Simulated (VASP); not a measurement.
## LaP in VASP 6.6.1, single-point calculation

INCAR

```
LASPH = .TRUE.
ISMEAR = -1
GGA = PE
LREAL = .FALSE.
IBRION = -1
EDIFF = 1E-6
PREC = Accurate
ENCUT = 400
LWAVE = .FALSE.
SIGMA = 0.02
LCHARG = .FALSE.
ISIF = 2
NSW = 0
NELM = 84
NBANDS = 15
```

KPOINTS

```
KPOINTS created by Atomic Simulation Environment
0
Gamma
6 6 6
0 0 0
```

POSCAR

```
La P
 1.0000000000000000
     0.0000000000000000    3.1505885351999998    3.5691521178999999
     3.1505885351999998    0.0000000000000000    3.5691521178999999
     3.1505885351999998    3.1505885351999998    0.0000000000000000
 La  P
   1   1
Cartesian
  0.0000000000000000  0.0000000000000000  0.0000000000000000
  1.5752942675999999  1.5752942675999999  1.7845760589499997
```

The recommended PBE PAW datasets give the neutral cell 16 valence electrons.

Command

```
mpirun -np 1 vasp_std
```

OSZICAR

```
N       E                     dE             d eps       ncg     rms          rms(c)
DAV:   1     0.131512498770E+03    0.13151E+03   -0.47581E+03   900   0.104E+03
DAV:   2     0.686521825507E+00   -0.13083E+03   -0.12066E+03  1162   0.178E+02
DAV:   3    -0.128401199251E+02   -0.13527E+02   -0.13306E+02  1313   0.937E+01
DAV:   4    -0.133807625137E+02   -0.54064E+00   -0.53884E+00  1650   0.151E+01
DAV:   5    -0.134010993095E+02   -0.20337E-01   -0.20325E-01  1255   0.266E+00    0.472E+00
DAV:   6    -0.125376686479E+02    0.86343E+00   -0.29570E+00  1546   0.702E+00    0.321E+00
DAV:   7    -0.124886404112E+02    0.49028E-01   -0.29982E-01  1601   0.287E+00    0.163E+00
DAV:   8    -0.125003626978E+02   -0.11722E-01   -0.79901E-02  1624   0.261E+00    0.376E-01
DAV:   9    -0.125017171407E+02   -0.13544E-02   -0.14175E-02  1715   0.983E-01    0.218E-01
DAV:  10    -0.125024362532E+02   -0.71911E-03   -0.17042E-03  1546   0.401E-01    0.929E-02
DAV:  11    -0.125025837596E+02   -0.14751E-03   -0.10023E-03  1705   0.269E-01    0.381E-02
DAV:  12    -0.125025933047E+02   -0.95451E-05   -0.24221E-04  1695   0.126E-01    0.909E-03
DAV:  13    -0.125025989639E+02   -0.56593E-05   -0.17878E-05  1278   0.337E-02    0.359E-03
DAV:  14    -0.125025989674E+02   -0.34595E-08   -0.12409E-06  1139   0.693E-03
   1 F= -.12502599E+02 E0= -.12502599E+02  d E =-.234924E-12
```

From OUTCAR

```
k-points           NKPTS =     30   k-points in BZ     NKDIM =     30   number of bands    NBANDS=     15

   NELECT =      16.0000    total number of electrons

   dimension x,y,z NGX =    32 NGY =   32 NGZ =   30
   dimension x,y,z NGXF=    64 NGYF=   64 NGZF=   60

  energy-cutoff  :      400.00
  volume of cell :       70.86
      direct lattice vectors                 reciprocal lattice vectors
     0.000000000  3.150588535  3.569152118    -0.158700508  0.158700508  0.140089294
     3.150588535  0.000000000  3.569152118     0.158700508 -0.158700508  0.140089294
     3.150588535  3.150588535  0.000000000     0.158700508  0.158700508 -0.140089294

 k-points in reciprocal lattice and weights: KPOINTS created by Atomic Simulation Env
   0.00000000  0.00000000  0.00000000       0.005
   0.16666667  0.00000000  0.00000000       0.037
   0.33333333 -0.00000000  0.00000000       0.037
   0.50000000 -0.00000000  0.00000000       0.019
   0.16666667  0.16666667  0.00000000       0.009
   0.33333333  0.16666667  0.00000000       0.037
   0.50000000  0.16666667  0.00000000       0.037
  -0.33333333  0.16666667  0.00000000       0.037
   ...

 E-fermi :   4.5922

 k-point     1 :       0.0000    0.0000    0.0000
  band No.  band energies     occupation
      1     -27.8462      2.00000
      2     -11.5213      2.00000
      3     -11.5175      2.00000
      4     -11.5175      2.00000
      5      -4.4681      2.00000
      6       2.6188      2.00000
      7       2.8136      2.00000
      8       2.8136      2.00000
      9       5.7339      0.00000
     10       6.5129      0.00000
     11       6.7869      0.00000
     12       6.9020      0.00000
     13       6.9021      0.00000
     14       7.0570      0.00000
     15       7.0773      0.00000

 k-point     2 :       0.1667    0.0000    0.0000
  band No.  band energies     occupation
      1     -27.8418      2.00000
      2     -11.6083      2.00000
      3     -11.5346      2.00000
      4     -11.5226      2.00000
      5      -4.3036      2.00000
      6       2.5280      2.00000
      7       2.8237      2.00000
      8       2.9444      2.00000
      9       6.1329      0.00000
     10       6.4069      0.00000
     11       6.8439      0.00000
     12       6.8479      0.00000
     13       6.9407      0.00000
     14       7.0192      0.00000
     15       7.0734      0.00000

 k-point     3 :       0.3333   -0.0000    0.0000
  band No.  band energies     occupation
      1     -27.8330      2.00000
      2     -11.7772      2.00000
      3     -11.5636      2.00000
      4     -11.5327      2.00000
      5      -4.0064      2.00000
      6       2.5584      2.00000
      7       2.9553      2.00000
      8       3.1983      2.00000
      9       6.4037      0.00000
     10       6.5761      0.00000
     11       6.7389      0.00000
     12       6.7962      0.00000
     13       6.9966      0.00000
     14       7.0031      0.00000
     15       7.0723      0.00000

 ...

  Total        0.5045515      0.5045515     -0.1190047      0.0000000     -0.0000000      0.0000000
  in kB       11.4087386     11.4087386     -2.6908919      0.0000000     -0.0000000      0.0000000
  external PRESSURE =       6.7088618 kB  Pullay stress =       0.0000000 kB

 POSITION                                       TOTAL-FORCE (eV/Angst)
 -----------------------------------------------------------------------------------
      0.00000      0.00000      0.00000         0.000000      0.000000      0.000000
      1.57529      1.57529      1.78458        -0.000000     -0.000000      0.000000
 -----------------------------------------------------------------------------------
    total drift:                               -0.000001     -0.000001      0.000001

  FREE ENERGIE OF THE ION-ELECTRON SYSTEM (eV)
  ---------------------------------------------------
  free  energy   TOTEN  =       -12.5025989674 eV

  energy  without entropy=      -12.5025989674  energy(sigma->0) =      -12.50259897
```

It converged. Results: gap between bands v and c on the k mesh 1.20 eV; least direct gap on the k mesh 1.21 eV; pressure 0.7 GPa. Band v is the last that the valence electrons fill when counted band by band, and c is the next.

On sound settings PBE gives a gap of 1.20 eV on its mesh and a pressure of 0.7 GPa for the intended cell.

The run took about 19 s on one core of a shared host (Intel Xeon Platinum 8488C) and held 0.19 GiB at most.
